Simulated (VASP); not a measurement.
# Ga2SeS (Pm) in VASP: single point with PBE

Aim: the single point of Ga2SeS with PBE.

Everything below comes from runs of VASP 6.6.1. Logs are shortened: lines on timing, memory, paths and dates and some standing lists are left out, and cuts for length are marked.

### Step 1. The cell of the first run

Symmetry: Pm, No. 6, monoclinic system. The conventional cell has a = 6.453 Å, b = 3.730 Å, c = 17.365 Å, α = 90.00°, β = 90.00°, γ = 90.00°. Ga (site symmetry m) has 1 S at 2.36 Å and 1 Ga at 2.47 Å and 2 Se at 2.48 Å within 3.1 Å. Ga (site symmetry m) has 2 S at 2.38 Å and 1 Ga at 2.47 Å and 1 Se at 2.49 Å within 3.1 Å. Within 3.3 Å of Ga (site symmetry m) lie 3 Se at 2.47 Å and 1 Ga at 2.47 Å. Ga (site symmetry m) has 3 Se at 2.47 Å and 1 Ga at 2.47 Å within 3.3 Å. Ga (site symmetry m) has 3 S at 2.39 Å and 1 Ga at 2.47 Å within 3.2 Å. Ga (site symmetry m) has 3 S at 2.39 Å and 1 Ga at 2.47 Å within 3.2 Å. Within 3.1 Å of Ga (site symmetry m) lie 1 S at 2.36 Å and 1 Ga at 2.47 Å and 2 Se at 2.48 Å. Ga (site symmetry m) has 2 S at 2.38 Å and 1 Ga at 2.47 Å and 1 Se at 2.49 Å within 3.1 Å.

### Step 2. Single point, PBE

Input file INCAR:

```
  PREC = Accurate
  ENCUT = 500
  EDIFF = 1E-6
  ISMEAR = 0
  SIGMA = 0.1
  LREAL = False
  LASPH = True
  NELM = 120
  ALGO = Normal
  ISIF = 2
  LWAVE = False
  LCHARG = False
  GGA = PE
  NBANDS = 90
  GGA_COMPAT = False
```

Input file KPOINTS:

```
Automatic mesh
0
Gamma
  6 4 2
```

Input file POSCAR:

```
Ga2SeS
1.0
    3.7300955277      0.0000000000      0.0000000000
    0.0000000000      6.4530628056     -0.0002112874
    0.0000000000     -0.0005436803     17.3645955359
Ga Se S
8 4 4
Direct
    0.0000000000      0.3381165132      0.3231780205
    0.5000000000      0.8287710842      0.3232847945
    0.5000000000      0.1664749243      0.8165581113
    0.0000000000      0.6667490028      0.8164971961
    0.5000000000      0.1664274710      0.6744214083
    0.0000000000      0.6666813305      0.6743367867
    0.0000000000      0.3380987626      0.1810960926
    0.5000000000      0.8287350618      0.1810334022
    0.0000000000      0.3333056140      0.8861055269
    0.5000000000      0.8331129992      0.8862091968
    0.5000000000      0.1670146948      0.3926680527
    0.5000000000      0.1669456789      0.1115214677
    0.0000000000      0.6666484181      0.3832919814
    0.0000000000      0.6666216305      0.1208973256
    0.0000000000      0.3331396817      0.6145223162
    0.5000000000      0.8331571324      0.6143783205
```

Potentials or basis: VASP PAW PBE potentials, release 64 (Ga_d, Se, S).

Launch:

```bash
cat potpaw_PBE.64/Ga_d/POTCAR potpaw_PBE.64/Se/POTCAR potpaw_PBE.64/S/POTCAR > POTCAR
mpirun -np 1 vasp_std > vasp.out
```

OUTCAR:

```text
PREC = Accurate
   ENCUT = 500
   EDIFF = 1E-6
   ISMEAR = 0
   LREAL = False
   LASPH = True
   NELM = 120
   ISIF = 2
   GGA = PE

 ion  position               nearest neighbor table
   1  0.000  0.338  0.323-  13 2.36   7 2.47  11 2.48  11 2.48
   2  0.500  0.829  0.323-  13 2.38  13 2.38   8 2.47  11 2.49
   3  0.500  0.166  0.817-  10 2.47   5 2.47   9 2.47   9 2.47
   4  0.000  0.667  0.816-   9 2.47   6 2.47  10 2.47  10 2.47
   5  0.500  0.166  0.674-  16 2.39  15 2.39  15 2.39   3 2.47
   6  0.000  0.667  0.674-  15 2.39  16 2.39  16 2.39   4 2.47
   7  0.000  0.338  0.181-  14 2.36   1 2.47  12 2.48  12 2.48
   8  0.500  0.829  0.181-  14 2.38  14 2.38   2 2.47  12 2.49
   9  0.000  0.333  0.886-   4 2.47   3 2.47   3 2.47
  10  0.500  0.833  0.886-   3 2.47   4 2.47   4 2.47
  11  0.500  0.167  0.393-   1 2.48   1 2.48   2 2.49
  12  0.500  0.167  0.112-   7 2.48   7 2.48   8 2.49
  13  0.000  0.667  0.383-   1 2.36   2 2.38   2 2.38
  14  0.000  0.667  0.121-   7 2.36   8 2.38   8 2.38
  15  0.000  0.333  0.615-   6 2.39   5 2.39   5 2.39
  16  0.500  0.833  0.614-   5 2.39   6 2.39   6 2.39

  LATTYP: Found a simple monoclinic cell.
 ALAT       =     6.4530628091
 B/A-ratio  =     0.5780349019
 C/A-ratio  =     2.6909075672
 COS(beta)  =    -0.0000640519

  Lattice vectors:

 A1 = (   0.0000000000,   6.4530628056,  -0.0002112874)
 A2 = (  -3.7300955277,   0.0000000000,   0.0000000000)
 A3 = (   0.0000000000,  -0.0005436803,  17.3645955359)

Analysis of symmetry for initial positions (statically):
=====================================================================
 Subroutine PRICEL returns:
 Original cell was already a primitive cell.

 Routine SETGRP: Setting up the symmetry group for a
 simple monoclinic supercell.

 Subroutine GETGRP returns: Found  2 space group operations
 (whereof  2 operations were pure point group operations)
 out of a pool of  4 trial point group operations.

The static configuration has the point symmetry C_1h.

Analysis of symmetry for dynamics (positions and initial velocities):
=====================================================================
 Subroutine PRICEL returns:
 Original cell was already a primitive cell.

 Routine SETGRP: Setting up the symmetry group for a
 simple monoclinic supercell.

 Subroutine GETGRP returns: Found  2 space group operations
 (whereof  2 operations were pure point group operations)
 out of a pool of  4 trial point group operations.

The dynamic configuration has the point symmetry C_1h.

 Subroutine INISYM returns: Found  2 space group operations
 (whereof  2 operations are pure point group operations),
 and found     1 'primitive' translations

----------------------------------------------------------------------------------------

                                     Primitive cell

  volume of cell :     417.9752

  direct lattice vectors                    reciprocal lattice vectors
     3.730095528  0.000000000  0.000000000     0.268089649  0.000000000  0.000000000
     0.000000000  6.453062806 -0.000211287     0.000000000  0.154965174  0.000004852
     0.000000000 -0.000543680 17.364595536     0.000000000  0.000001886  0.057588442

  length of vectors
     3.730095528  6.453062809 17.364595544     0.268089649  0.154965174  0.057588442

  position of ions in fractional coordinates (direct lattice)
     0.000000000  0.338116513  0.323178021
     0.500000000  0.828771084  0.323284794
     0.500000000  0.166474924  0.816558111
     0.000000000  0.666749003  0.816497196
     0.500000000  0.166427471  0.674421408
     0.000000000  0.666681330  0.674336787
[... 8 lines left out ...]
     0.000000000  0.333139682  0.614522316
     0.500000000  0.833157132  0.614378321

  ion indices of the primitive-cell ions
   primitive index   ion index
                 1           1
                 2           2
                 3           3
                 4           4
                 5           5
                 6           6
[... 8 lines left out ...]
                15          15
                16          16

----------------------------------------------------------------------------------------

 KPOINTS: Automatic mesh

Automatic generation of k-mesh.
 Grid dimensions read from file:
 generate k-points for:    6    4    2

 Generating k-lattice:

  Cartesian coordinates                     Fractional coordinates (reciprocal lattice)
     0.044681608  0.000000000  0.000000000     0.166666667  0.000000000  0.000000000
     0.000000000  0.038741294  0.000001213     0.000000000  0.250000000  0.000000000
     0.000000000  0.000000943  0.028794221     0.000000000  0.000000000  0.500000000

  Length of vectors
     0.044681608  0.038741294  0.028794221

  Shift w.r.t. Gamma in fractional coordinates (k-lattice)
     0.000000000  0.000000000  0.000000000

 Subroutine IBZKPT returns following result:
 ===========================================

 Found     24 irreducible k-points:

 Following reciprocal coordinates:
            Coordinates               Weight
  0.000000  0.000000  0.000000      1.000000
  0.166667  0.000000  0.000000      2.000000
  0.333333  0.000000  0.000000      2.000000
  0.500000  0.000000  0.000000      1.000000
  0.000000  0.250000 -0.000000      2.000000
  0.166667  0.250000 -0.000000      4.000000
[... 16 lines left out ...]
  0.333333  0.500000  0.500000      2.000000
  0.500000  0.500000  0.500000      1.000000
   k-points           NKPTS =     24   k-points in BZ     NKDIM =     24   number of bands    NBANDS=     90
   number of dos      NEDOS =    301   number of ions     NIONS =     16
   total plane-waves  NPLWV = 172032
   dimension x,y,z NGX =    28 NGY =   48 NGZ =  128
   dimension x,y,z NGXF=    56 NGYF=   96 NGZF=  256
   ions per type =               8   4   4
   NGX,Y,Z   is equivalent  to a cutoff of  12.48, 12.37, 12.25 a.u.
   NGXF,Y,Z  is equivalent  to a cutoff of  24.96, 24.73, 24.51 a.u.
 SYSTEM =  unknown system
   PREC   = accura    normal or accurate (medium, high low for compatibility)
   ISTART =      0    job   : 0-new  1-cont  2-samecut
   ICHARG =      2    charge: 1-file 2-atom 10-const
   ISPIN  =      1    spin polarized calculation?
   LNONCOLLINEAR =      F non collinear calculations
   LSORBIT =      F    spin-orbit coupling
   LASPH  =      T    aspherical Exc in radial PAW
   ENCUT  =  500.0 eV  36.75 Ry    6.06 a.u.   6.80 11.77 31.66*2*pi/ulx,y,z
   NELM   =    120;   NELMIN=  2; NELMDL= -5     # of ELM steps
   EDIFF  = 0.1E-05   stopping-criterion for ELM
   LREAL  =      F    real-space projection
   EDIFFG = 0.1E-04   stopping-criterion for IOM
   NSW    =      0    number of steps for IOM
   IBRION =     -1    ionic relax: 0-MD 1-quasi-New 2-CG
   NFREE  =      0    steps in history (QN), initial steepest desc. (CG)
   ISIF   =      2    stress and relaxation
   ISYM   =      2    0-nonsym 1-usesym 2-fastsym
   POTIM  = 0.5000    time-step for ionic-motion
   TEBEG  =    0.0;   TEEND  =   0.0 temperature during run
   PSTRESS=    0.0 pullay stress
   NELECT =     152.0000    total number of electrons
   NUPDOWN=      -1.0000    fix difference up-down
   EMIN   =  10.00;   EMAX   =-10.00  energy-range for DOS
   EFERMI =   0.00;   METHOD = LEGACY
   ISMEAR =     0;   SIGMA  =   0.10  broadening in eV -4-tet -1-fermi 0-gaus
   EFERMI_NEDOS =   21; number of points for ismear=-14 and -15
   IALGO  =     38    algorithm
   IMIX   =      4    mixing-type and parameters
     AMIX     =   0.40;   BMIX     =  1.00
     AMIX_MAG =   1.60;   BMIX_MAG =  1.00
  volume/ion in A,a.u.               =      26.12       176.29
  Fermi-wavevector in a.u.,A,eV,Ry     =   1.168528  2.208198 18.578185  1.365458
  Thomas-Fermi vector in A             =   2.305014
   LORBIT       =      0    0 simple, 1 ext, 2 COOP (PROOUT), +10 PAW based schemes
   GGA     = PE    functional components
   LHFCALC =     F    Hartree Fock is set to
   AEXX    =    0.0000 exact exchange contribution
   IVDW    =     0    specifies the selected vdW correction
   LEPSILON=     F    determine dielectric tensor
   LRPA    =     F    only Hartree local field effects (RPA)
 non-spin polarized calculation
 Gauss-broadening in eV      SIGMA  =   0.10
  energy-cutoff  :      500.00
  volume of cell :      417.98
 maximum number of plane-waves:     10660
 NGX is ok and might be reduce to    28
   NGX = 13   NGY = 23   NGZ = 63

 number of electron     151.9999995 magnetization

 Free energy of the ion-electron system (eV)
  ---------------------------------------------------
  ext. energy  EPLUGINS =         0.00000000
  ---------------------------------------------------
  free energy    TOTEN  =       -63.56196733 eV

  energy without entropy =      -63.56196733  energy(sigma->0) =      -63.56196733

 E-fermi :   2.6793     XC(G=0):  -8.6398

 val. band max:        2.1974278243   @ k =   0.0000   0.0000   0.0000
 cond. band min:       3.6895249727   @ k =   0.0000   0.0000   0.0000
 fundamental gap:      1.4920971484
 Fermi energy:         2.6792551037

 k-point     1 :       0.0000    0.0000    0.0000
  band No.  band energies     occupation
      1     -12.5918      2.00000
      2     -12.5333      2.00000
      3     -12.4691      2.00000
      4     -12.4585      2.00000
      5     -12.4331      2.00000
      6     -12.4167      2.00000
[... 80 lines left out ...]
     87       6.5636      0.00000
     88       6.6363      0.00000

 k-point     2 :       0.1667    0.0000    0.0000
  band No.  band energies     occupation
      1     -12.5907      2.00000
      2     -12.5329      2.00000
      3     -12.4866      2.00000
      4     -12.4626      2.00000
      5     -12.4359      2.00000
      6     -12.4167      2.00000
[... 1991 lines left out ...]
     87       6.8024      0.00000
     88       6.8193      0.00000

 k-point    24 :       0.5000    0.5000    0.5000
  band No.  band energies     occupation
      1     -12.5918      2.00000
      2     -12.5916      2.00000
      3     -12.5590      2.00000
      4     -12.4939      2.00000
      5     -12.4911      2.00000
      6     -12.4166      2.00000
[... 80 lines left out ...]
     87       6.4147      0.00000
     88       6.4357      0.00000
 [bands above 88 left out]

------------------------ aborting loop because EDIFF is reached ----------------------------------------

  FORCE on cell =-STRESS in cart. coord.  units (eV):
  Direction    XX          YY          ZZ          XY          YZ          ZX
  --------------------------------------------------------------------------------------
  -------------------------------------------------------------------------------------
  Total       -0.1711864     -0.2343557      0.3811987      0.0000000     -0.0006539      0.0000000
  in kB       -0.6561896     -0.8983293      1.4612061      0.0000000     -0.0025067      0.0000000
  external PRESSURE =      -0.0311043 kB  Pullay stress =       0.0000000 kB

 VOLUME and BASIS-vectors are now :
 -----------------------------------------------------------------------------
  energy-cutoff  :      500.00
  volume of cell :      417.98
      direct lattice vectors                 reciprocal lattice vectors
     3.730095528  0.000000000  0.000000000     0.268089649  0.000000000  0.000000000
     0.000000000  6.453062806 -0.000211287     0.000000000  0.154965174  0.000004852
     0.000000000 -0.000543680 17.364595536     0.000000000  0.000001886  0.057588442

 POSITION                                       TOTAL-FORCE (eV/Angst)
 -----------------------------------------------------------------------------------
      0.00000      2.18171      5.61178         0.000000     -0.013847      0.006192
      1.86505      5.34794      5.61353         0.000000      0.018699      0.011882
      1.86505      1.07383     14.17917         0.000000      0.000470     -0.011854
      0.00000      4.30213     14.17800         0.000000      0.000791     -0.010644
      1.86505      1.07360     11.71102         0.000000      0.000540     -0.011751
      0.00000      4.30177     11.70944         0.000000      0.000240     -0.012180
[... 8 lines left out ...]
      0.00000      2.14944     10.67086         0.000000     -0.000741      0.005852
      1.86505      5.37608     10.66826         0.000000      0.000145      0.007258
 -----------------------------------------------------------------------------------
    total drift:                                0.000000      0.001044      0.002022

  FREE ENERGIE OF THE ION-ELECTRON SYSTEM (eV)
  ---------------------------------------------------
  free  energy   TOTEN  =       -63.5619673339 eV

  energy  without entropy=      -63.5619673339  energy(sigma->0) =      -63.56196733
```

Run time: 9.9 min. Hardware: 1 thread of Intel Xeon 6975P-C (Granite Rapids), shared host; peak memory 0.81 GiB.

Results:

- Free energy: -63.5620 eV
- Pressure: 0.0 GPa
- Largest force: 0.022 eV/Å
- Band gap on the k mesh: 1.49 eV

Forces in eV/Å, atoms in the order of the input:
```
Ga   0.000 -0.014  0.006
Ga   0.000  0.019  0.012
Ga   0.000  0.000 -0.012
Ga   0.000  0.001 -0.011
Ga   0.000  0.001 -0.012
Ga   0.000  0.000 -0.012
Ga   0.000 -0.012  0.003
Ga   0.000  0.017 -0.004
Se   0.000 -0.001  0.017
Se   0.000  0.000  0.016
Se   0.000 -0.012 -0.011
Se   0.000 -0.012  0.004
S    0.000  0.007  0.008
S    0.000  0.007 -0.018
S    0.000 -0.001  0.006
S    0.000  0.000  0.007
```

Caveat: this functional lacks dispersion, which binds the layers, so the pressure and a relaxed spacing across them are unreliable. A k mesh can miss the band edges.
